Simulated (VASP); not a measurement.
# Ba3SiS (Pm-3m) in VASP: single point with PBE

Aim: the single point of Ba3SiS with PBE.

Everything below comes from runs of VASP 6.6.1. Logs are shortened: lines on timing, memory, paths and dates and some standing lists are left out, and cuts for length are marked.

## 1. The crystal as given

Symmetry: Pm-3m, No. 221, cubic system. The conventional cell has a = 6.252 Å, b = 6.252 Å, c = 6.252 Å, α = 90.00°, β = 90.00°, γ = 90.00°. Si (site symmetry m-3m) has 12 Ba at 4.42 Å as nearest neighbours. S (site symmetry m-3m) has 6 Ba at 3.13 Å as nearest neighbours. Ba (site symmetry 4/mmm) is surrounded by 2 S at 3.13 Å.

The cell was built by a generator and needn't be a form met in nature.

## 2. Single point, PBE

INCAR

```
SYSTEM = Ba3SiS
PREC = Accurate
ENCUT = 520
EDIFF = 1E-7
ISMEAR = 0
SIGMA = 0.1
LREAL = .False.
LASPH = .True.
NELM = 80
ALGO = Normal
ISIF = 2
LWAVE = .False.
LCHARG = .True.
GGA = PE
LELF = .True.
LVHAR = .True.
NBANDS = 28
```

KPOINTS

```
Automatic mesh
0
Gamma
  4 4 4
  0 0 0
```

POSCAR

```
Ba3SiS
1.0
    6.2524000000      0.0000000000      0.0000000000
    0.0000000000      6.2524000000      0.0000000000
    0.0000000000      0.0000000000      6.2524000000
Si S Ba
1 1 3
Direct
    0.0000000000      0.0000000000      0.0000000000
    0.5000000000      0.5000000000      0.5000000000
    0.5000000000      0.5000000000      0.0000000000
    0.5000000000      0.0000000000      0.5000000000
    0.0000000000      0.5000000000      0.5000000000
```

Potentials or basis: VASP PAW PBE potentials, release 64 (Si, S, Ba_sv).

Started as:

```
$ cat potpaw_PBE.64/Si/POTCAR potpaw_PBE.64/S/POTCAR potpaw_PBE.64/Ba_sv/POTCAR > POTCAR
$ mpirun -np 1 vasp_std > vasp.out
```

OUTCAR:

```text
SYSTEM = Ba3SiS
   PREC = Accurate
   ENCUT = 520
   EDIFF = 1E-7
   ISMEAR = 0
   LREAL = .False.
   LASPH = .True.
   NELM = 80
   ISIF = 2
   GGA = PE

 ion  position               nearest neighbor table
   1  0.000  0.000  0.000-
   2  0.500  0.500  0.500-   3 3.13   4 3.13   5 3.13   3 3.13   4 3.13   5 3.13
   3  0.500  0.500  0.000-   2 3.13   2 3.13   5 4.42   4 4.42   4 4.42   5 4.42   4 4.42   4 4.42
                             5 4.42   5 4.42
   4  0.500  0.000  0.500-   2 3.13   2 3.13   5 4.42   3 4.42   3 4.42   3 4.42   5 4.42   3 4.42
                             5 4.42   5 4.42
   5  0.000  0.500  0.500-   2 3.13   2 3.13   4 4.42   3 4.42   4 4.42   3 4.42   3 4.42   4 4.42
                             3 4.42   4 4.42

  LATTYP: Found a simple cubic cell.
 ALAT       =     6.2524000000

  Lattice vectors:

 A1 = (   6.2524000000,   0.0000000000,   0.0000000000)
 A2 = (   0.0000000000,   6.2524000000,   0.0000000000)
 A3 = (   0.0000000000,   0.0000000000,   6.2524000000)

Analysis of symmetry for initial positions (statically):
=====================================================================
 Subroutine PRICEL returns:
 Original cell was already a primitive cell.

 Routine SETGRP: Setting up the symmetry group for a
 simple cubic supercell.

 Subroutine GETGRP returns: Found 48 space group operations
 (whereof 48 operations were pure point group operations)
 out of a pool of 48 trial point group operations.

The static configuration has the point symmetry O_h .

Analysis of symmetry for dynamics (positions and initial velocities):
=====================================================================
 Subroutine PRICEL returns:
 Original cell was already a primitive cell.

 Routine SETGRP: Setting up the symmetry group for a
 simple cubic supercell.

 Subroutine GETGRP returns: Found 48 space group operations
 (whereof 48 operations were pure point group operations)
 out of a pool of 48 trial point group operations.

The dynamic configuration has the point symmetry O_h .

 Subroutine INISYM returns: Found 48 space group operations
 (whereof 48 operations are pure point group operations),
 and found     1 'primitive' translations

----------------------------------------------------------------------------------------

                                     Primitive cell

  volume of cell :     244.4220

  direct lattice vectors                    reciprocal lattice vectors
     6.252400000  0.000000000  0.000000000     0.159938584  0.000000000  0.000000000
     0.000000000  6.252400000  0.000000000     0.000000000  0.159938584  0.000000000
     0.000000000  0.000000000  6.252400000     0.000000000  0.000000000  0.159938584

  length of vectors
     6.252400000  6.252400000  6.252400000     0.159938584  0.159938584  0.159938584

  position of ions in fractional coordinates (direct lattice)
     0.000000000  0.000000000  0.000000000
     0.500000000  0.500000000  0.500000000
     0.500000000  0.500000000  0.000000000
     0.500000000  0.000000000  0.500000000
     0.000000000  0.500000000  0.500000000

  ion indices of the primitive-cell ions
   primitive index   ion index
                 1           1
                 2           2
                 3           3
                 4           4
                 5           5

----------------------------------------------------------------------------------------

 KPOINTS: Automatic mesh

Automatic generation of k-mesh.
 Grid dimensions read from file:
 generate k-points for:    4    4    4

 Generating k-lattice:

  Cartesian coordinates                     Fractional coordinates (reciprocal lattice)
     0.039984646  0.000000000  0.000000000     0.250000000  0.000000000  0.000000000
     0.000000000  0.039984646  0.000000000     0.000000000  0.250000000  0.000000000
     0.000000000  0.000000000  0.039984646     0.000000000  0.000000000  0.250000000

  Length of vectors
     0.039984646  0.039984646  0.039984646

  Shift w.r.t. Gamma in fractional coordinates (k-lattice)
     0.000000000  0.000000000  0.000000000

 Subroutine IBZKPT returns following result:
 ===========================================

 Found     10 irreducible k-points:

 Following reciprocal coordinates:
            Coordinates               Weight
  0.000000  0.000000  0.000000      1.000000
  0.250000  0.000000  0.000000      6.000000
  0.500000  0.000000  0.000000      3.000000
  0.250000  0.250000  0.000000     12.000000
  0.500000  0.250000  0.000000     12.000000
  0.500000  0.500000  0.000000      3.000000
  0.250000  0.250000  0.250000      8.000000
  0.500000  0.250000  0.250000     12.000000
  0.500000  0.500000  0.250000      6.000000
  0.500000  0.500000  0.500000      1.000000
   k-points           NKPTS =     10   k-points in BZ     NKDIM =     10   number of bands    NBANDS=     28
   number of dos      NEDOS =    301   number of ions     NIONS =      5
   total plane-waves  NPLWV = 110592
   dimension x,y,z NGX =    48 NGY =   48 NGZ =   48
   dimension x,y,z NGXF=    96 NGYF=   96 NGZF=   96
   ions per type =               1   1   3
   NGX,Y,Z   is equivalent  to a cutoff of  12.76, 12.76, 12.76 a.u.
   NGXF,Y,Z  is equivalent  to a cutoff of  25.53, 25.53, 25.53 a.u.
 SYSTEM =  Ba3SiS
   PREC   = accura    normal or accurate (medium, high low for compatibility)
   ISTART =      0    job   : 0-new  1-cont  2-samecut
   ICHARG =      2    charge: 1-file 2-atom 10-const
   ISPIN  =      1    spin polarized calculation?
   LNONCOLLINEAR =      F non collinear calculations
   LSORBIT =      F    spin-orbit coupling
   LASPH  =      T    aspherical Exc in radial PAW
   ENCUT  =  520.0 eV  38.22 Ry    6.18 a.u.  11.63 11.63 11.63*2*pi/ulx,y,z
   NELM   =     80;   NELMIN=  2; NELMDL= -5     # of ELM steps
   EDIFF  = 0.1E-06   stopping-criterion for ELM
   LREAL  =      F    real-space projection
   EDIFFG = 0.1E-05   stopping-criterion for IOM
   NSW    =      0    number of steps for IOM
   IBRION =     -1    ionic relax: 0-MD 1-quasi-New 2-CG
   NFREE  =      0    steps in history (QN), initial steepest desc. (CG)
   ISIF   =      2    stress and relaxation
   ISYM   =      2    0-nonsym 1-usesym 2-fastsym
   POTIM  = 0.5000    time-step for ionic-motion
   TEBEG  =    0.0;   TEEND  =   0.0 temperature during run
   PSTRESS=    0.0 pullay stress
   NELECT =      40.0000    total number of electrons
   NUPDOWN=      -1.0000    fix difference up-down
   EMIN   =  10.00;   EMAX   =-10.00  energy-range for DOS
   EFERMI =   0.00;   METHOD = LEGACY
   ISMEAR =     0;   SIGMA  =   0.10  broadening in eV -4-tet -1-fermi 0-gaus
   EFERMI_NEDOS =   21; number of points for ismear=-14 and -15
   IALGO  =     38    algorithm
   IMIX   =      4    mixing-type and parameters
     AMIX     =   0.40;   BMIX     =  1.00
     AMIX_MAG =   1.60;   BMIX_MAG =  1.00
  volume/ion in A,a.u.               =      48.88       329.89
  Fermi-wavevector in a.u.,A,eV,Ry     =   0.895464  1.692181 10.909907  0.801856
  Thomas-Fermi vector in A             =   2.017799
   LORBIT       =      0    0 simple, 1 ext, 2 COOP (PROOUT), +10 PAW based schemes
   GGA     = PE    functional components
   LHFCALC =     F    Hartree Fock is set to
   AEXX    =    0.0000 exact exchange contribution
   IVDW    =     0    specifies the selected vdW correction
   LEPSILON=     F    determine dielectric tensor
   LRPA    =     F    only Hartree local field effects (RPA)
 non-spin polarized calculation
 Gauss-broadening in eV      SIGMA  =   0.10
  energy-cutoff  :      520.00
  volume of cell :      244.42
 maximum number of plane-waves:      6704
 NGX is ok and might be reduce to    48
   NGX = 23   NGY = 23   NGZ = 23

 number of electron      40.0000005 magnetization

 Free energy of the ion-electron system (eV)
  ---------------------------------------------------
  ext. energy  EPLUGINS =         0.00000000
  ---------------------------------------------------
  free energy    TOTEN  =       -18.35617953 eV

  energy without entropy =      -18.35105589  energy(sigma->0) =      -18.35361771

 E-fermi :   1.9701     XC(G=0):  -7.4934

 val. band max:        1.6976228489   @ k =   0.2500   0.0000   0.0000
 cond. band min:       1.9741997574   @ k =   0.0000   0.0000   0.0000
 fundamental gap:      0.2765769084
 Fermi energy:         1.9701471048

 k-point     1 :       0.0000    0.0000    0.0000
  band No.  band energies     occupation
      1     -27.2009      2.00000
      2     -27.1513      2.00000
      3     -27.1513      2.00000
      4     -12.5863      2.00000
      5     -12.5863      2.00000
      6     -12.5863      2.00000
[... 20 lines left out ...]
     27       4.5392      0.00000
     28       4.5419      0.00000

 k-point     2 :       0.2500    0.0000    0.0000
  band No.  band energies     occupation
      1     -27.1945      2.00000
      2     -27.1574      2.00000
      3     -27.1512      2.00000
      4     -12.7126      2.00000
      5     -12.5605      2.00000
      6     -12.5605      2.00000
[... 20 lines left out ...]
     27       4.2161      0.00000
     28       4.7741      0.00000

 k-point     3 :       0.5000    0.0000    0.0000
  band No.  band energies     occupation
      1     -27.1844      2.00000
      2     -27.1673      2.00000
      3     -27.1512      2.00000
      4     -12.8405      2.00000
      5     -12.5282      2.00000
      6     -12.5282      2.00000
[... 20 lines left out ...]
     27       3.9065      0.00000
     28       4.3620      0.00000

 k-point     4 :       0.2500    0.2500    0.0000
  band No.  band energies     occupation
      1     -27.1889      2.00000
      2     -27.1592      2.00000
      3     -27.1548      2.00000
      4     -12.9253      2.00000
      5     -12.5327      2.00000
      6     -12.4516      2.00000
[... 144 lines left out ...]
     27       4.3339      0.00000
     28       4.5132      0.00000

 k-point     9 :       0.5000    0.5000    0.2500
  band No.  band energies     occupation
      1     -27.1674      2.00000
      2     -27.1671      2.00000
      3     -27.1671      2.00000
      4     -13.3648      2.00000
      5     -12.4779      2.00000
      6     -12.4368      2.00000
[... 20 lines left out ...]
     27       3.8950      0.00000
     28       4.8144      0.00000

 k-point    10 :       0.5000    0.5000    0.5000
  band No.  band energies     occupation
      1     -27.1671      2.00000
      2     -27.1671      2.00000
      3     -27.1671      2.00000
      4     -13.4877      2.00000
      5     -12.4770      2.00000
      6     -12.4770      2.00000
[... 20 lines left out ...]
     27       3.6434      0.00000
     28       5.0716      0.00000

------------------------ aborting loop because EDIFF is reached ----------------------------------------

  FORCE on cell =-STRESS in cart. coord.  units (eV):
  Direction    XX          YY          ZZ          XY          YZ          ZX
  --------------------------------------------------------------------------------------
  -------------------------------------------------------------------------------------
  Total       -4.0979717     -4.0979717     -4.0979717     -0.0000000     -0.0000000     -0.0000000
  in kB      -26.8620574    -26.8620574    -26.8620574     -0.0000000     -0.0000000     -0.0000000
  external PRESSURE =     -26.8620574 kB  Pullay stress =       0.0000000 kB

 VOLUME and BASIS-vectors are now :
 -----------------------------------------------------------------------------
  energy-cutoff  :      520.00
  volume of cell :      244.42
      direct lattice vectors                 reciprocal lattice vectors
     6.252400000  0.000000000  0.000000000     0.159938584  0.000000000  0.000000000
     0.000000000  6.252400000  0.000000000     0.000000000  0.159938584  0.000000000
     0.000000000  0.000000000  6.252400000     0.000000000  0.000000000  0.159938584

 POSITION                                       TOTAL-FORCE (eV/Angst)
 -----------------------------------------------------------------------------------
      0.00000      0.00000      0.00000         0.000000      0.000000      0.000000
      3.12620      3.12620      3.12620         0.000000      0.000000      0.000000
      3.12620      3.12620      0.00000         0.000000      0.000000      0.000000
      3.12620      0.00000      3.12620         0.000000      0.000000      0.000000
      0.00000      3.12620      3.12620         0.000000      0.000000      0.000000
 -----------------------------------------------------------------------------------
    total drift:                                0.000000     -0.000000     -0.000000

  FREE ENERGIE OF THE ION-ELECTRON SYSTEM (eV)
  ---------------------------------------------------
  free  energy   TOTEN  =       -18.3561795334 eV

  energy  without entropy=      -18.3510558948  energy(sigma->0) =      -18.35361771
```

Run time: 34 s. Hardware: 1 thread of Intel Xeon 6975P-C (Granite Rapids), shared host; peak memory 0.35 GiB.

What came out:

| Quantity | Value |
| --- | --- |
| Free energy | -18.3562 eV |
| Pressure | -2.7 GPa |
| Band gap on the k mesh | none (metal or under the smearing width) |
